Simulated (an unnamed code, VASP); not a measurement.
# AlAs (AlAs, zinc blende, strained to AlAs (110)): VASP beside the unnamed code

Aim: how closely do two programs agree when they are given the same cell, functional and k mesh? The cell is generated by rule, not measured, and may not be a known phase. The structure shown is the end of the unnamed-code relaxation below.

Main program and level: unnamed code; plane waves, with VASP 6.6.1 beside it; PBEsol and PBE.

## Step 1: Set-up

Symmetry: Imm2, No. 44, orthorhombic system. Conventional cell: a = 4.003 Å, b = 4.019 Å, c = 5.661 Å, α = 90.00°, β = 90.00°, γ = 90.00°. Nearest to Al lie 4 As at 2.45 to 2.46 Å. Nearest to As lie 4 Al at 2.45 to 2.46 Å. Farther neighbours are not listed.

## Step 2: unnamed code: relaxation, PBEsol

The unnamed code runs on its default PAW (the set named soft_2) files.

This run makes the geometry at which the two programs are then compared.

The input, input.yaml:

```yaml
crystal:
  lattice:
    - [4.0029314883, 0.0, 0.0]
    - [0.0, 5.661, 0.0]
    - [0.0, 0.0, 4.0029314883]
  atoms:
    - { symbol: Al, position: [0.0, 0.0, 0.0] }
    - { symbol: As, position: [0.5, 0.75, 0.0] }
    - { symbol: Al, position: [0.5, 0.5, 0.5] }
    - { symbol: As, position: [0.0, 0.25, 0.5] }
hamiltonian:
  xc: pbesol
kpoints:
  mp_grid: { grid: [8, 6, 8] }
scf:
  occupations: { method: fixed }
  convergence: { dr2_threshold: 1.0e-09 }
output:
  eigenvalues: true
relax:
  cell: { fix: [a, b, alpha, beta, gamma] }
  f_tol: 0.01
  max_steps: 40
checkpoint:
  write: sol.b.run
  compress: false
  write_wavefunctions: false
```

Launch:

```console
> dft run input.yaml --threads 4 --pin off --max-ram 16384MiB --backend cpu --events-out ev --progress --plain --runs-dir out
```

Numbers of over 12 decimals in the logs are rounded to 6 here.

The program printed:

```text
Warning: crystal.symmetry: narrowed to the stabiliser of the fixed cell quantities (relax.cell.fix) — unitary ops 16 → 8. The narrowing is safe, since a smaller group never makes results wrong: the run goes on under it, on as many k-points as the starting group would need, or more. Excluded: 8 operations that would move a fixed cell quantity at a test strain (relax.cell.fix fixes a, b, alpha, beta, gamma). The cell can leave their symmetry as it relaxes.
Warning: relax.cell: scf.convergence.dr2_threshold = 1e-9 eV is looser than the 4e-10 eV advised for a relaxation that steers and ends on the stress (1e-10 eV for each atom of the cell: 4). What an SCF threshold leaves in a stress goes as its square root, and in the free energy as the threshold itself, and one threshold admits the most on a small cell: [figures from the program's tests cut] Set scf.convergence.dr2_threshold to 4e-10 eV or tighter. The threshold is an SCF's pass mark: one that does not reach it within its budget of iterations ends unconverged, or closes short of it on a stop that the run arms, and scf.convergence.dr2_threshold's page says what that costs each kind of run
Engine: dft, aarch64-unknown-linux-gnu
Pseudopotentials: kind: paw
Pseudopotential: Al, paw, valence charge 3, recommended cutoff 420 eV (normal), Al.paw
Pseudopotential: As, paw, valence charge 15, recommended cutoff 420 eV (normal), As.paw
Functional definition: PBEsol
  exchange = pbesol_x
  correlation = pbesol_c
Crystal: 4 atoms, lattice volume = 90.709 Å³
Basis set: ecut = 420 eV, 1787 PW (Γ), exchange–correlation on 54×80×54 points (8 copies of the dense FFT grid, shifted against one another)
Bands: 22, of which v1, the nominal top of the filled ones, is band 18 counted from 1 (17 counted from 0)
Symmetry: 8 space group operations
k-points: 100 of 384 (time reversal used)
Non-local potential: Al, projectors of the file, l = 0: 2, l = 1: 2, l = 2: 1
Non-local potential: As, projectors of the file, l = 0: 2, l = 1: 2, l = 2: 3, l = 3: 1
PAW form: soft (Blöchl's): semilocal exchange-correlation on the pseudo side does not see the compensation charge
PAW frozen core: Al, regenerated for the run's functional, and the local potential with it (the file was generated under x = pbe(κ = 0.804, μ = 0.219515), c = pbe(β = 0.066725))
PAW frozen core: As, regenerated for the run's functional, and the local potential with it (the file was generated under x = pbe(κ = 0.804, μ = 0.219515), c = pbe(β = 0.066725))
PAW one-centre angular grid: Al, 110 points (default); XC on 64 Gauss nodes
PAW one-centre angular grid: As, 590 points (default); XC on 64 Gauss nodes
Initial density: superposition of atomic densities (neutral atoms: chi_scale 0, normalization atom), corrected by the library's trained network
Initial wavefunctions: pseudopotential atomic-orbital guess
Functional: x = pbesol(κ = 0.804, μ = 0.123457), c = pbesol(β = 0.046)
SCF iter   1: F=—  HF=-10676.889170 eV  |F-HF|=—  |Δ(HF+E_count)|=         —  Δρ=2.74e-3  dr2=1.21e-2  ethr=1.77e-3  ⟨swp⟩=5.0  Hψ=8977  notcnv=0  defer=185
preconditioner: auto → Resta (q_TF=auto, 2.339 Å⁻¹)  ε∞=4.5  [insulator: Δε(μ)=1.292 eV  Ē_g=8.363 eV  n_scr=20 (ndim 8)  ℏωp=15.6 eV  f_vac=0.006  ε∞_Penn≈4.5]
SCF iter   2: F=—  HF=-10676.885985 eV  |F-HF|=—  |Δ(HF+E_count)|=   3.19e-3  Δρ=1.60e-3  dr2=3.89e-3  ethr=3.35e-5  ⟨swp⟩=2.9  Hψ=3932  notcnv=0  defer=200
SCF iter   3: F=—  HF=-10676.885457 eV  |F-HF|=—  |Δ(HF+E_count)|=   5.28e-4  Δρ=4.41e-4  dr2=3.44e-4  ethr=1.08e-5  ⟨swp⟩=2.9  Hψ=3170  notcnv=0  defer=200
SCF iter   4: F=—  HF=-10676.885458 eV  |F-HF|=—  |Δ(HF+E_count)|=   1.41e-6  Δρ=1.44e-4  dr2=2.34e-5  ethr=9.55e-7  ⟨swp⟩=2.0  Hψ=4191  notcnv=0  defer=195
SCF iter   5: F=—  HF=-10676.885492 eV  |F-HF|=—  |Δ(HF+E_count)|=   3.37e-5  Δρ=3.15e-5  dr2=8.30e-7  ethr=6.51e-8  ⟨swp⟩=2.0  Hψ=4000  notcnv=0
SCF iter   6: F=—  HF=-10676.885493 eV  |F-HF|=—  |Δ(HF+E_count)|=   5.24e-7  Δρ=6.38e-6  dr2=2.59e-8  ethr=2.31e-9  ⟨swp⟩=2.0  Hψ=4000  notcnv=0
SCF iter   7: F=-10676.885493 eV  HF=-10676.885493 eV  |F-HF|=1.45e-9  |Δ(HF+E_count)|=   5.60e-8  Δρ=9.69e-7  dr2=7.41e-10  ethr=2.78e-12  ⟨swp⟩=4.6  Hψ=11157  notcnv=0
SCF 1 converged in 7 iterations: F = -10676.885493 eV  dr2 = 7.41e-10
  greatest PAW one-centre occupation: 0.999 electrons in one spin orbital (limit 2), on the As atom at site 3 (counted from 0), in its partial waves of l = 2
relax step   1: F+E_penalty+E_count = -10676.88549264 eV  Δ(F+E_penalty+E_count) = +0.000e0 eV  max|allowed force component| = 1.110e-8 eV/Å  Δτ_max = 0.0000 Å  P = +0.532 GPa  Ω = 90.709 Å³  fix = [a, b, alpha, beta, gamma]  reactions: a +0.539, b +0.517 GPa  (7 SCF iters, accepted)
[...]
relax step   2: F+E_penalty+E_count = -10676.88603452 eV  Δ(F+E_penalty+E_count) = -5.419e-4 eV  max|allowed force component| = 7.586e-3 eV/Å  Δτ_max = 0.0022 Å  P = +0.232 GPa  Ω = 91.076 Å³  energy of the carried Pulay correction = -6.286e-5 eV  fix = [a, b, alpha, beta, gamma]  reactions: a +0.389, b +0.289 GPa  (6 SCF iters, accepted)
[...]
relax step   3: F+E_penalty+E_count = -10676.88609999 eV  Δ(F+E_penalty+E_count) = -6.547e-5 eV  max|allowed force component| = 7.580e-3 eV/Å  Δτ_max = 0.0000 Å  P = +0.233 GPa  Ω = 91.076 Å³  fix = [a, b, alpha, beta, gamma]  reactions: a +0.390, b +0.289 GPa  stress off target by 1.99e-2 GPa on what of the cell is left free  SCF on the basis re-selected at this cell (its energy is not comparable with the rows above)  (3 SCF iters)
basis re-selected at this cell: Δ(F+E_penalty+E_count) = -6.547e-5 eV, ΔP = +0.001 GPa vs the last step (what re-selecting the basis moved, of the pressure what is left beyond the Pulay correction that the steps carried, after the strain that the cell walked since its last selection, with what the two solves' SCF thresholds leave and, on support functions, any second-order correction that the steps lacked; it is no m [...]
SCF converged after 3 iterations
Free energy (F): -10676.886100 eV
Harris-Foulkes:  -10676.886100 eV  (|F-HF|=1.74e-9)
Internal energy: -10676.886100 eV  (E = F + TS)
E sigma→0 (E₀):  -10676.886100 eV
Fermi energy:    6.243071 eV
--- Per-component energies (eV) ---
  E_band       = -538.536843
  E_kinetic    = 253.237299
  E_local      = -4238.345633  (includes V_loc(G=0)·N_el)
  E_nonlocal   = -1315.281699
  E_hartree    = 2262.623108
  E_xc         = -235.946021
  E_vxc        = -216.647793  (∫ρ·V_xc dr)
  E_paw        = -4496.496718  (= ΣΔE_a)
  E_vpaw       = 453.255288  (= ΣTr[D̂ρ^β])
  E_aug_tail   = 0.000011  (compensation charges beyond the density's cutoff)
  E_ewald      = -2908.647583
  E_core_change = 1.971135  (= ΣΔE_core)
  E_smearing   = -0.000000  (= −TS)
  E_closure    = -0.000000  (closes the sum)
  Σ components = -10676.886100   (vs F -10676.886100, Δ=0.00e0)
--- Forces (eV/Å), atoms counted from 1 ---
  atom   1  Al     0.00000000    -0.00758050    -0.00000000
  atom   2  As     0.00000000     0.00758029    -0.00000000
  atom   3  Al     0.00000000    -0.00758050    -0.00000000
  atom   4  As     0.00000000     0.00758029    -0.00000000
  max |Σ_I F_I| component: 4.12e-7 eV/Å
--- Stress (GPa, compression-positive) ---
        0.389954       0.000000       0.000000
        0.000000       0.289067      -0.000000
        0.000000      -0.000000       0.019902
  P = ⅓ Tr σ = 0.2330 GPa (2.330 kbar)
--- Band table (eV; the first three rows and the last of 100) ---
  k-point 0: bands = [... 14 lower, 4.0738, 6.2044, 6.2333, 6.2431, 7.5576, 8.1565, 8.4433, 10.4738]
  k-point 1: bands = [... 14 lower, 4.1690, 5.1996, 5.9341, 6.2104, 7.9413, 8.9284, 9.1465, 10.4631]
  k-point 2: bands = [... 14 lower, 3.7541, 4.4431, 5.1683, 6.0770, 8.3975, 9.6272, 10.6352, 10.9048]
  k-point 99: bands = [... 14 lower, 3.0363, 3.0363, 3.3923, 3.3923, 10.4745, 10.4745, 11.8439, 11.8439]
--- Relaxed structure (2 steps of the walk, 2 accepted, 1 SCFs on fresh bases) ---
  F+E_penalty+E_count = -10676.88609999 eV   max|allowed force component| = 7.580e-3 eV/Å   (the final SCF, on the basis selected at the relaxed cell)
  cell:  # Å, volume = 91.0762 Å³
    - [4.0029314883, 0, 0]
    - [0, 5.661, 0]
    - [0, 0, 4.019145]
  atoms:
    - { symbol: Al, position: [0, 0.000383369, 0] }
    - { symbol: As, position: [0.5, 0.749617, 0] }
    - { symbol: Al, position: [0.5, 0.500383, 0.5] }
    - { symbol: As, position: [0, 0.249617, 0.5] }
```

It took 13 s on 4 threads of Arm Neoverse V2, shared host; peak memory 0.46 GiB.

## Step 3: VASP: single point, PBEsol

The same cell, functional and mesh now go to VASP, with its own data sets.

Lines of VASP's logs that name or quote its potential files are left out.

The input, INCAR:

```
SYSTEM = AlAs
PREC = Accurate
ENCUT = 500
EDIFF = 1E-06
NELM = 120
ISMEAR = 0
SIGMA = 0.01
LREAL = .FALSE.
ALGO = Normal
GGA = PS
NBANDS = 14
LORBIT = 11
LWAVE = .FALSE.
LCHARG = .FALSE.
ISIF = 2
LASPH = .TRUE.
GGA_COMPAT = .FALSE.
EFERMI = MIDGAP
KPAR = 2
```

The input, POSCAR:

```
AlAs
1.0
    4.0029314883      0.0000000000      0.0000000000
    0.0000000000      5.6610000000      0.0000000000
    0.0000000000      0.0000000000      4.0191446906
Al As
2 2
Direct
    0.0000000000      0.0003833687      0.0000000000
    0.5000000000      0.5003833687      0.5000000000
    0.5000000000      0.7496166313      0.0000000000
    0.0000000000      0.2496166313      0.5000000000
```

The input, KPOINTS:

```
Automatic mesh
0
Gamma
8 6 8
0 0 0
```

PAW data sets: Al and As (PBE family, release 64).

Launch:

```console
> mpirun -np 2 vasp_std
```

The program printed:

```text
[banner, memory and clock lines left out]
running    2 mpi-ranks, on    1 nodes
 distrk:  each k-point on    1 cores,    2 groups
 distr:  one band on    1 cores,    1 groups

 POSCAR found type information on POSCAR AlAs
 POSCAR found :  2 types and       4 ions
|                                                                             |
|               ----> ADVICE to this user running VASP <----                  |
|                                                                             |
|     You enforced a specific xc type in the INCAR file but a different       |
|     [... a line on the potential file left out ...]
|     I HOPE YOU KNOW WHAT YOU ARE DOING!                                     |
|                                                                             |

 LDA part: xc-table for (Slater+PW92), standard interpolation
 POSCAR, INCAR and KPOINTS ok, starting setup
 FFT: planning ... GRIDC
 FFT: planning ... GRID_SOFT
 FFT: planning ... GRID
 WAVECAR not read
 entering main loop
       N       E                     dE             d eps       ncg     rms          rms(c)
DAV:   1     0.392465854897E+02    0.39247E+02   -0.54724E+03  2800   0.859E+02
DAV:   2    -0.173116308812E+02   -0.56558E+02   -0.51484E+02  3946   0.131E+02
DAV:   3    -0.206239853063E+02   -0.33124E+01   -0.32923E+01  3628   0.327E+01
DAV:   4    -0.206631634212E+02   -0.39178E-01   -0.39171E-01  3292   0.437E+00
DAV:   5    -0.206639578766E+02   -0.79446E-03   -0.79436E-03  3918   0.631E-01    0.461E+00
DAV:   6    -0.202277141203E+02    0.43624E+00   -0.51777E-01  3118   0.332E+00    0.262E+00
DAV:   7    -0.201341133689E+02    0.93601E-01   -0.27405E-01  3316   0.242E+00    0.860E-01
DAV:   8    -0.201305825893E+02    0.35308E-02   -0.14684E-02  3088   0.695E-01    0.135E-01
DAV:   9    -0.201307051512E+02   -0.12256E-03   -0.58004E-04  3430   0.158E-01    0.599E-02
DAV:  10    -0.201307790280E+02   -0.73877E-04   -0.98266E-05  3166   0.621E-02    0.938E-03
DAV:  11    -0.201307787883E+02    0.23972E-06   -0.10682E-05  3468   0.177E-02    0.781E-03
DAV:  12    -0.201307781338E+02    0.65447E-06   -0.24384E-06  2668   0.821E-03
   1 F= -.20130778E+02 E0= -.20130778E+02  d E =0.000000E+00
```

From OUTCAR (step 3):

```text
ion  position               nearest neighbor table
   1  0.000  0.000  0.000-   3 2.45   3 2.45   4 2.46   4 2.46
   2  0.500  0.500  0.500-   4 2.45   4 2.45   3 2.46   3 2.46
   3  0.500  0.750  0.000-   1 2.45   1 2.45   2 2.46   2 2.46
   4  0.000  0.250  0.500-   2 2.45   2 2.45   1 2.46   1 2.46

  LATTYP: Found a simple orthorhombic cell.
 ALAT       =     4.0029314883
 B/A-ratio  =     1.0040503322
 C/A-ratio  =     1.4142135624

 Subroutine GETGRP returns: Found  4 space group operations
 (whereof  4 operations were pure point group operations)

The static configuration has the point symmetry C_2v.

 Found    100 irreducible k-points:

   k-points           NKPTS =    100   k-points in BZ     NKDIM =    100   number of bands    NBANDS=     14

   dimension x,y,z NGX =    30 NGY =   42 NGZ =   30
   dimension x,y,z NGXF=    60 NGYF=   84 NGZF=   60

   ENCUT  =  500.0 eV  36.75 Ry    6.06 a.u.   7.30 10.32  7.33*2*pi/ulx,y,z

   NELECT =      16.0000    total number of electrons

 k-points in reciprocal lattice and weights: Automatic mesh
   0.00000000  0.00000000  0.00000000       0.003
   0.12500000  0.00000000  0.00000000       0.005
   0.25000000  0.00000000  0.00000000       0.005
   0.37500000  0.00000000  0.00000000       0.005
   0.50000000  0.00000000  0.00000000       0.003
   0.00000000  0.16666667  0.00000000       0.005
   0.12500000  0.16666667  0.00000000       0.010
   0.25000000  0.16666667  0.00000000       0.010
   0.37500000  0.16666667  0.00000000       0.010
[...]
0.37500000  0.50000000  0.50000000       0.005
   0.50000000  0.50000000  0.50000000       0.003

 average (electrostatic) potential at core
       1 -75.9829       2 -75.9829       3 -49.4542       4 -49.4542

 E-fermi :   4.4339

 k-point     1 :       0.0000    0.0000    0.0000
  band No.  band energies     occupation
    ...
      4       1.5553      2.00000
      5       1.6053      2.00000
      6       3.7436      2.00000
      7       3.7725      2.00000
      8       3.7824      2.00000
      9       5.0854      0.00000
     10       5.7133      0.00000
     11       5.9722      0.00000
     12       8.0020      0.00000
     13       8.0213      0.00000
    ...

 k-point     2 :       0.1250    0.0000    0.0000
  band No.  band energies     occupation
    ...
      4       1.0484      2.00000
      5       1.6518      2.00000
      6       2.7708      2.00000
      7       3.4778      2.00000
      8       3.7121      2.00000
      9       5.4301      0.00000
     10       6.4529      0.00000
     11       6.7310      0.00000
     12       8.0136      0.00000
     13       8.1019      0.00000
    ...

 k-point     3 :       0.2500    0.0000    0.0000
  band No.  band energies     occupation
    ...
      4       0.3352      2.00000
      5       1.3130      2.00000
      6       1.9298      2.00000
      7       2.7153      2.00000
      8       3.5808      2.00000
      9       5.8737      0.00000
     10       7.1162      0.00000
     11       8.1554      0.00000
     12       8.3973      0.00000
     13       8.6924      0.00000
    ...

  Total        0.3791401      0.3208591      0.1679156      0.0000000      0.0000000      0.0000000
  in kB        6.6696849      5.6444287      2.9539056      0.0000000      0.0000000      0.0000000
  external PRESSURE =       5.0893397 kB  Pullay stress =       0.0000000 kB

  energy-cutoff  :      500.00
  volume of cell :       91.08
      direct lattice vectors                 reciprocal lattice vectors
     4.002931488  0.000000000  0.000000000     0.249816916  0.000000000  0.000000000
     0.000000000  5.661000000  0.000000000     0.000000000  0.176647235  0.000000000
     0.000000000  0.000000000  4.019144691     0.000000000  0.000000000  0.248809156

 POSITION                                       TOTAL-FORCE (eV/Angst)
 -----------------------------------------------------------------------------------
      0.00000      0.00217      0.00000        -0.000000     -0.007228      0.000000
      2.00147      2.83267      2.00957        -0.000000     -0.007228      0.000000
      2.00147      4.24358      0.00000         0.000000      0.007228      0.000000
      0.00000      1.41308      2.00957        -0.000000      0.007228      0.000000
 -----------------------------------------------------------------------------------
    total drift:                               -0.000000     -0.000025      0.000000

  FREE ENERGIE OF THE ION-ELECTRON SYSTEM (eV)
  ---------------------------------------------------
  free  energy   TOTEN  =       -20.1307781338 eV

  energy  without entropy=      -20.1307781338  energy(sigma->0) =      -20.13077813

 total charge
# of ion       s       p       d       tot
------------------------------------------
    1        0.403   0.366   0.000   0.769
    2        0.403   0.366   0.000   0.769
    3        1.197   1.679   0.024   2.900
    4        1.197   1.679   0.024   2.900
--------------------------------------------------
tot          3.200   4.091   0.049   7.339

[... 3 further parts left out ...]
```

The run ends at a pressure of 0.51 GPa, with forces up to 0.0072 eV/Å.

## Step 4: Side by side

Known differences besides the potentials themselves: fixed occupations in the unnamed code, narrow Gaussian smearing in VASP; the data sets hold 36 valence electrons in the unnamed code (on its default PAW (the set named soft_2) files) and 16 in VASP; the cutoff is 420 eV in the unnamed code and 500 eV in VASP; the unnamed code makes its cores anew for this functional, VASP keeps those of its PBE data sets; the unnamed code's pressure holds a Pulay correction, VASP's none. Total energies have different zeros and are not compared.

Compared:

```
              quantity  unnamed  VASP  difference
        pressure (GPa)    0.23   0.51       -0.28
gap on the k mesh (eV)   1.315  1.303      +0.012
```

A gap on the mesh is an upper bound, since the band edges may lie between its points.

[end of part 1 of 2]

[Lines on the potential files, build, host, timing and source positions are cut from VASP's logs without a mark.]

[Logs are printed without paths, hosts, clocks, repeated set-up lines and the standing remarks that a program may print on its own settings, such as how far it seeks lower states.]

[Hosts, paths, dates, database ids (printed as entryN), source tags and the programs' standing remarks are cut or masked in the printed files.]

[VASP runs that did not converge can be left out without a line of their own.]
